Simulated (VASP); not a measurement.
# B2Ru in VASP: a series of runs

B2Ru is run at these levels: PBEsol, PBEsol+U; tasks: single point, relaxation of shape and atoms at fixed volume.

All numbers are computed with VASP 6.6.1; they aren't measurements. Logs are shortened: lines on timing, memory, paths and dates and some standing lists are left out, and cuts for length are marked.

## Step 1: The cell of the first run

It takes space group Immm (No. 71, orthorhombic). The conventional cell has a = 2.724 Å, b = 2.779 Å, c = 6.812 Å, α = 90.00°, β = 90.00°, γ = 90.00°. Within 2.9 Å of Ru (site symmetry mmm) lie 10 B at 2.20 to 2.29 Å and 4 Ru at 2.72 to 2.78 Å. Within 2.9 Å of B (site symmetry mm2) lie 9 B at 2.19 to 2.78 Å and 5 Ru at 2.20 to 2.29 Å.

## Step 2: Single point, PBEsol

Input file INCAR:

```
SYSTEM = B2Ru
ALGO = Normal ; EDIFF = 1E-6
ENCUT = 520 ; GGA = PS
ISIF = 2 ; ISMEAR = 0
LASPH = .TRUE. ; LCHARG = .FALSE.
LREAL = .FALSE. ; LWAVE = .FALSE.
NBANDS = 17 ; NELM = 60
PREC = Accurate ; SIGMA = 0.05
```

Input file KPOINTS:

```
k-points
0
G
  16 16 16
  0 0 0
```

Input file POSCAR:

```
B2Ru
1.0
   -1.3621455181      1.3893884285      3.4057907074
    1.3621455181     -1.3893884285      3.4057907074
    1.3621455181      1.3893884285     -3.4057907074
Ru B
1 2
Direct
    0.0000000000      0.0000000000      0.0000000000
    0.3236448641      0.3236448641      0.0000000000
    0.6763551359      0.6763551359      0.0000000000
```

Potentials or basis: VASP PAW PBE potentials, release 64 (Ru_pv, B).

The run is started by

```bash
$ cat potpaw_PBE.64/Ru_pv/POTCAR potpaw_PBE.64/B/POTCAR > POTCAR
$ mpirun -np 1 vasp_std > vasp.out
```

OUTCAR:

```text
SYSTEM = B2Ru
   EDIFF = 1E-6
   ENCUT = 520
   GGA = PS
   ISIF = 2
   ISMEAR = 0
   LASPH = .TRUE.
   LREAL = .FALSE.
   NELM = 60
   PREC = Accurate

 ion  position               nearest neighbor table
   1  0.000  0.000  0.000-   2 2.20   3 2.20   3 2.29   2 2.29   3 2.29   3 2.29   3 2.29   2 2.29
                             2 2.29   2 2.29
   2  0.324  0.324  0.000-   1 2.20   1 2.29   1 2.29   1 2.29   1 2.29
   3  0.676  0.676  0.000-   1 2.20   1 2.29   1 2.29   1 2.29   1 2.29

  LATTYP: Found a body centered orthorhombic cell.
 ALAT       =     2.7242910362
 B/A-ratio  =     1.0200000000
 C/A-ratio  =     2.5003134116

  Lattice vectors:

 A1 = (  -1.3621455181,   1.3893884285,   3.4057907074)
 A2 = (   1.3621455181,  -1.3893884285,   3.4057907074)
 A3 = (   1.3621455181,   1.3893884285,  -3.4057907074)

Analysis of symmetry for initial positions (statically):
=====================================================================
 Subroutine PRICEL returns:
 Original cell was already a primitive cell.

 Routine SETGRP: Setting up the symmetry group for a
 body centered orthorhombic supercell.

 Subroutine GETGRP returns: Found  8 space group operations
 (whereof  8 operations were pure point group operations)
 out of a pool of  8 trial point group operations.

The static configuration has the point symmetry D_2h.

Analysis of symmetry for dynamics (positions and initial velocities):
=====================================================================
 Subroutine PRICEL returns:
 Original cell was already a primitive cell.

 Routine SETGRP: Setting up the symmetry group for a
 body centered orthorhombic supercell.

 Subroutine GETGRP returns: Found  8 space group operations
 (whereof  8 operations were pure point group operations)
 out of a pool of  8 trial point group operations.

The dynamic configuration has the point symmetry D_2h.

 Subroutine INISYM returns: Found  8 space group operations
 (whereof  8 operations are pure point group operations),
 and found     1 'primitive' translations

----------------------------------------------------------------------------------------

                                     Primitive cell

  volume of cell :      25.7825

  direct lattice vectors                    reciprocal lattice vectors
    -1.362145518  1.389388428  3.405790707     0.000000000  0.359870566  0.146808786
     1.362145518 -1.389388428  3.405790707     0.367067977  0.000000000  0.146808786
     1.362145518  1.389388428 -3.405790707     0.367067977  0.359870566  0.000000000

  length of vectors
     3.922403722  3.922403722  3.922403722     0.388663922  0.395337476  0.514048367

  position of ions in fractional coordinates (direct lattice)
     0.000000000  0.000000000  0.000000000
     0.323644864  0.323644864  0.000000000
     0.676355136  0.676355136  0.000000000

  ion indices of the primitive-cell ions
   primitive index   ion index
                 1           1
                 2           2
                 3           3

----------------------------------------------------------------------------------------

 KPOINTS: k-points

Automatic generation of k-mesh.
 Grid dimensions read from file:
 generate k-points for:   16   16   16

 Generating k-lattice:

  Cartesian coordinates                     Fractional coordinates (reciprocal lattice)
     0.000000000  0.022491910  0.009175549     0.062500000  0.000000000 -0.000000000
     0.022941749  0.000000000  0.009175549     0.000000000  0.062500000  0.000000000
     0.022941749  0.022491910  0.000000000    -0.000000000  0.000000000  0.062500000

  Length of vectors
     0.024291495  0.024708592  0.032128023

  Shift w.r.t. Gamma in fractional coordinates (k-lattice)
     0.000000000  0.000000000  0.000000000

 Subroutine IBZKPT returns following result:
 ===========================================

 Found    621 irreducible k-points:

 Following reciprocal coordinates:
            Coordinates               Weight
  0.000000  0.000000  0.000000      1.000000
  0.062500  0.000000  0.000000      4.000000
  0.125000  0.000000  0.000000      4.000000
  0.187500  0.000000  0.000000      4.000000
  0.250000  0.000000  0.000000      4.000000
  0.312500  0.000000  0.000000      4.000000
[... 16 lines left out ...]
 -0.187500  0.062500  0.000000      8.000000
 -0.125000  0.062500  0.000000      8.000000
 [... further k-points ...]
   k-points           NKPTS =    621   k-points in BZ     NKDIM =    621   number of bands    NBANDS=     17
   number of dos      NEDOS =    301   number of ions     NIONS =      3
   total plane-waves  NPLWV =  27000
   dimension x,y,z NGX =    30 NGY =   30 NGZ =   30
   dimension x,y,z NGXF=    60 NGYF=   60 NGZF=   60
   ions per type =               1   2
   NGX,Y,Z   is equivalent  to a cutoff of  12.72, 12.72, 12.72 a.u.
   NGXF,Y,Z  is equivalent  to a cutoff of  25.43, 25.43, 25.43 a.u.
 SYSTEM =  B2Ru
   PREC   = accura    normal or accurate (medium, high low for compatibility)
   ISTART =      0    job   : 0-new  1-cont  2-samecut
   ICHARG =      2    charge: 1-file 2-atom 10-const
   ISPIN  =      1    spin polarized calculation?
   LNONCOLLINEAR =      F non collinear calculations
   LSORBIT =      F    spin-orbit coupling
   LASPH  =      T    aspherical Exc in radial PAW
   ENCUT  =  520.0 eV  38.22 Ry    6.18 a.u.   7.29  7.29  7.29*2*pi/ulx,y,z
   NELM   =     60;   NELMIN=  2; NELMDL= -5     # of ELM steps
   EDIFF  = 0.1E-05   stopping-criterion for ELM
   LREAL  =      F    real-space projection
   EDIFFG = 0.1E-04   stopping-criterion for IOM
   NSW    =      0    number of steps for IOM
   IBRION =     -1    ionic relax: 0-MD 1-quasi-New 2-CG
   NFREE  =      0    steps in history (QN), initial steepest desc. (CG)
   ISIF   =      2    stress and relaxation
   ISYM   =      2    0-nonsym 1-usesym 2-fastsym
   POTIM  = 0.5000    time-step for ionic-motion
   TEBEG  =    0.0;   TEEND  =   0.0 temperature during run
   PSTRESS=    0.0 pullay stress
   NELECT =      20.0000    total number of electrons
   NUPDOWN=      -1.0000    fix difference up-down
   EMIN   =  10.00;   EMAX   =-10.00  energy-range for DOS
   EFERMI =   0.00;   METHOD = LEGACY
   ISMEAR =     0;   SIGMA  =   0.05  broadening in eV -4-tet -1-fermi 0-gaus
   EFERMI_NEDOS =   21; number of points for ismear=-14 and -15
   IALGO  =     38    algorithm
   IMIX   =      4    mixing-type and parameters
     AMIX     =   0.40;   BMIX     =  1.00
     AMIX_MAG =   1.60;   BMIX_MAG =  1.00
  volume/ion in A,a.u.               =       8.59        58.00
  Fermi-wavevector in a.u.,A,eV,Ry     =   1.504215  2.842553 30.785378  2.262661
  Thomas-Fermi vector in A             =   2.615223
   LORBIT       =      0    0 simple, 1 ext, 2 COOP (PROOUT), +10 PAW based schemes
   GGA     = PS    functional components
   LHFCALC =     F    Hartree Fock is set to
   AEXX    =    0.0000 exact exchange contribution
   IVDW    =     0    specifies the selected vdW correction
   LEPSILON=     F    determine dielectric tensor
   LRPA    =     F    only Hartree local field effects (RPA)
 non-spin polarized calculation
 Gauss-broadening in eV      SIGMA  =   0.05
  energy-cutoff  :      520.00
  volume of cell :       25.78
 maximum number of plane-waves:       709
 NGX is ok and might be reduce to    30
   NGX = 15   NGY = 15   NGZ = 15

 number of electron      20.0000001 magnetization

 Free energy of the ion-electron system (eV)
  ---------------------------------------------------
  ext. energy  EPLUGINS =         0.00000000
  ---------------------------------------------------
  free energy    TOTEN  =       -24.13781828 eV

  energy without entropy =      -24.13751732  energy(sigma->0) =      -24.13766780

 E-fermi :  10.9427     XC(G=0): -13.6200

 val. band max:       10.9307845521   @ k =  -0.4375  -0.4375   0.1875
 cond. band min:      10.9671882506   @ k =  -0.4375   0.4375   0.0000
 fundamental gap:      0.0364036985
 Fermi energy:        10.9427130888

 k-point     1 :       0.0000    0.0000    0.0000
  band No.  band energies     occupation
      1     -32.1686      2.00000
      2     -32.0133      2.00000
      3     -31.9398      2.00000
      4      -2.6622      2.00000
      5       3.6344      2.00000
      6       6.1046      2.00000
[... 9 lines left out ...]
     16      17.5240      0.00000
     17      20.1733      0.00000

 k-point     2 :       0.0625    0.0000    0.0000
  band No.  band energies     occupation
      1     -32.1673      2.00000
      2     -32.0306      2.00000
      3     -31.9384      2.00000
      4      -2.5754      2.00000
      5       3.6900      2.00000
      6       6.1478      2.00000
[... 9 lines left out ...]
     16      18.1079      0.00000
     17      20.5470      0.00000

 k-point     3 :       0.1250    0.0000    0.0000
  band No.  band energies     occupation
      1     -32.1637      2.00000
      2     -32.0796      2.00000
      3     -31.9341      2.00000
      4      -2.3191      2.00000
      5       3.8434      2.00000
      6       6.2049      2.00000
[... 9 lines left out ...]
     16      18.8012      0.00000
     17      21.2210      0.00000

 k-point     4 :       0.1875    0.0000    0.0000
  band No.  band energies     occupation
      1     -32.1591      2.00000
      2     -32.1516      2.00000
      3     -31.9278      2.00000
      4      -1.9054      2.00000
      5       4.0400      2.00000
      6       5.7059      2.00000
[... 9 lines left out ...]
     16      19.4040      0.00000
     17      21.2065      0.00000

 k-point     5 :       0.2500    0.0000    0.0000
  band No.  band energies     occupation
      1     -32.2375      2.00000
      2     -32.1519      2.00000
      3     -31.9203      2.00000
      4      -1.3539      2.00000
      5       4.1028      2.00000
      6       5.2929      2.00000
[... 9 lines left out ...]
     16      19.9760      0.00000
     17      21.2066      0.00000

 k-point     6 :       0.3125    0.0000    0.0000
  band No.  band energies     occupation
      1     -32.3215      2.00000
      2     -32.1455      2.00000
      3     -31.9128      2.00000
      4      -0.6931      2.00000
      5       3.7876      2.00000
      6       5.3312      2.00000
[... 9 lines left out ...]
     16      20.5052      0.00000
     17      21.2064      0.00000

 k-point     7 :       0.3750    0.0000    0.0000
  band No.  band energies     occupation
      1     -32.3921      2.00000
      2     -32.1401      2.00000
      3     -31.9065      2.00000
      4       0.0330      2.00000
      5       3.2750      2.00000
      6       5.5387      2.00000
[... 9 lines left out ...]
     16      20.9548      0.00000
     17      21.2062      0.00000

 k-point     8 :       0.4375   -0.0000    0.0000
  band No.  band energies     occupation
      1     -32.4389      2.00000
      2     -32.1365      2.00000
      3     -31.9022      2.00000
      4       0.7364      2.00000
      5       2.7391      2.00000
      6       5.5570      2.00000
[... 9 lines left out ...]
     16      21.2037      0.00000
     17      21.2771      0.00000
[... 203 lines left out ...]
      1     -32.4361      2.00000
      2     -32.1336      2.00000
      3     -31.9219      2.00000
      4       0.7390      2.00000
      5       2.7372      2.00000
      6       5.7913      2.00000
[... 9 lines left out ...]
     16      21.0064      0.00000
     17      21.2063      0.00000

 k-point    20 :      -0.3750    0.0625    0.0000
  band No.  band energies     occupation
      1     -32.3893      2.00000
      2     -32.1367      2.00000
      3     -31.9262      2.00000
      4       0.0102      2.00000
      5       3.2960      2.00000
      6       5.6627      2.00000
[... 9 lines left out ...]
     16      20.7479      0.00000
     17      21.2061      0.00000

 k-point    21 :      -0.3125    0.0625    0.0000
  band No.  band energies     occupation
      1     -32.3189      2.00000
      2     -32.1419      2.00000
      3     -31.9327      2.00000
      4      -0.7163      2.00000
      5       3.8754      2.00000
      6       5.3194      2.00000
[... 9 lines left out ...]
     16      20.3811      0.00000
     17      21.2062      0.00000

 k-point    22 :      -0.2500    0.0625    0.0000
  band No.  band energies     occupation
      1     -32.2349      2.00000
      2     -32.1482      2.00000
      3     -31.9403      2.00000
      4      -1.3640      2.00000
      5       4.2874      2.00000
      6       5.1985      2.00000
[... 9 lines left out ...]
     16      19.9207      0.00000
     17      21.2063      0.00000

 k-point    23 :      -0.1875    0.0625    0.0000
  band No.  band energies     occupation
      1     -32.1554      2.00000
      2     -32.1496      2.00000
      3     -31.9480      2.00000
      4      -1.8948      2.00000
      5       4.2003      2.00000
      6       5.6714      2.00000
[... 9 lines left out ...]
     16      19.4240      0.00000
     17      21.2063      0.00000

 k-point    24 :      -0.1250    0.0625    0.0000
  band No.  band energies     occupation
      1     -32.1608      2.00000
      2     -32.0775      2.00000
      3     -31.9545      2.00000
      4      -2.2835      2.00000
      5       3.9625      2.00000
      6       6.3063      2.00000
[... 9 lines left out ...]
     16      18.9248      0.00000
     17      21.2061      0.00000

 [... further k-points ...]
[... 5 lines left out ...]
  --------------------------------------------------------------------------------------
  -------------------------------------------------------------------------------------
  Total       -0.4054362     -2.1172460     -0.4388816     -0.0000000      0.0000000      0.0000000
  in kB      -25.1946278   -131.5699712    -27.2729934     -0.0000000      0.0000000      0.0000000
  external PRESSURE =     -61.3458641 kB  Pullay stress =       0.0000000 kB

 VOLUME and BASIS-vectors are now :
 -----------------------------------------------------------------------------
  energy-cutoff  :      520.00
  volume of cell :       25.78
      direct lattice vectors                 reciprocal lattice vectors
    -1.362145518  1.389388428  3.405790707     0.000000000  0.359870566  0.146808786
     1.362145518 -1.389388428  3.405790707     0.367067977  0.000000000  0.146808786
     1.362145518  1.389388428 -3.405790707     0.367067977  0.359870566  0.000000000

 POSITION                                       TOTAL-FORCE (eV/Angst)
 -----------------------------------------------------------------------------------
      0.00000      0.00000      0.00000        -0.000000     -0.000000      0.000000
      0.00000      0.00000      2.20453        -0.000000     -0.000000      0.091317
      0.00000      0.00000      4.60705         0.000000      0.000000     -0.091317
 -----------------------------------------------------------------------------------
    total drift:                               -0.000000      0.000000      0.000000

  FREE ENERGIE OF THE ION-ELECTRON SYSTEM (eV)
  ---------------------------------------------------
  free  energy   TOTEN  =       -24.1378182829 eV

  energy  without entropy=      -24.1375173173  energy(sigma->0) =      -24.13766780
```

It took 2.6 min on 1 thread of Intel Xeon 6975P-C (Granite Rapids), shared host; peak memory 0.39 GiB.

Results:

* Free energy: -24.1378 eV
* Pressure: -6.1 GPa
* Largest force: 0.091 eV/Å
* Band gap on the k mesh: zero (bands 10 and 11 overlap by 1.37 eV)

Forces in eV/Å, atoms in the order of the input:
```
Ru   0.000  0.000  0.000
B    0.000  0.000  0.091
B    0.000  0.000 -0.091
```

Caveat: the PAW data sets were made with another functional, which shifts forces and pressure a little.

## Step 3: Relaxation of shape and atoms at fixed volume, PBEsol (8.09 Å³/atom)

This run uses another cell than the first one, of 8.09 Å³/atom.

Input file INCAR:

```
SYSTEM = B2Ru
PREC = Accurate ; ENCUT = 600
EDIFF = 1E-6 ; ISMEAR = 0
SIGMA = 0.05 ; LREAL = .False.
LASPH = .True. ; NELM = 100
ALGO = Normal ; ISIF = 4
LWAVE = .False. ; LCHARG = .False.
GGA = PS ; IBRION = 2
NSW = 60 ; EDIFFG = -0.01
```

Input file KPOINTS:

```
regular mesh
0
Gamma
  16 16 16
  0 0 0
```

Input file POSCAR:

```
B2Ru
1.0
   -1.3427801424      1.3427801424      3.3645453045
    1.3427801424     -1.3427801424      3.3645453045
    1.3427801424      1.3427801424     -3.3645453045
Ru B
1 2
Direct
    0.0000000000      0.0000000000      0.0000000000
    0.3232454185      0.3232454185      0.0000000000
    0.6767545815      0.6767545815      0.0000000000
```

Potentials or basis: VASP PAW PBE potentials, release 64 (Ru_pv, B).

The run is started by

```bash
$ cat potpaw_PBE.64/Ru_pv/POTCAR potpaw_PBE.64/B/POTCAR > POTCAR
$ mpirun -np 1 vasp_std > vasp.out
```

It took 2.6 min on 1 thread of Intel Xeon 6975P-C (Granite Rapids), shared host; peak memory 0.3 GiB.

The run converged. Its results:

* Free energy: -24.1111 eV
* Energy gained by relaxing: 0.1 meV/atom
* Ionic steps: 7
* Pressure after relaxing: 15.6 GPa
* Band gap on the k mesh: zero (bands 10 and 11 overlap by 1.62 eV)

Step by step:
```csv
step,energy change (eV),largest force (eV/Å),pressure (GPa),volume (Å³)
1,0.0000,0.0320,15.70,24.27
2,-0.0002,0.0287,15.62,24.27
3,-0.0002,0.0291,15.56,24.27
4,-0.0002,0.0290,15.60,24.27
5,-0.0002,0.0288,15.55,24.27
6,-0.0002,0.0287,15.55,24.27
7,-0.0002,0.0014,15.56,24.27
```

Final structure:
```
Ru B
1.0
    -1.34180    1.34180    3.36947
     1.34180   -1.34180    3.36947
     1.34180    1.34180   -3.36947
Ru B
1 2
Direct
  0.00000 0.00000 0.00000
  0.32280 0.32280 0.00000
  0.67720 0.67720 0.00000
```

Levels at points of the mesh, in eV from the Fermi level:
```tsv
k point	band 8	band 9	band 10	band 11	band 12	band 13
(0.00, 0.00, 0.00)	-3.62	-1.81	-0.08	5.53	6.02	6.02
(0.50, 0.00, 0.00)	-3.87	-3.41	-1.09	2.08	4.67	6.61
(0.50, 0.50, 0.00)	-4.45	-2.53	1.37	1.75	4.07	4.14
(0.50, 0.50, 0.50)	-1.49	-1.49	-0.03	0.48	0.48	4.94
```

Caveat: the PAW data sets were made with another functional, which shifts forces and pressure a little.

(Part 1 of 2 ends here.)
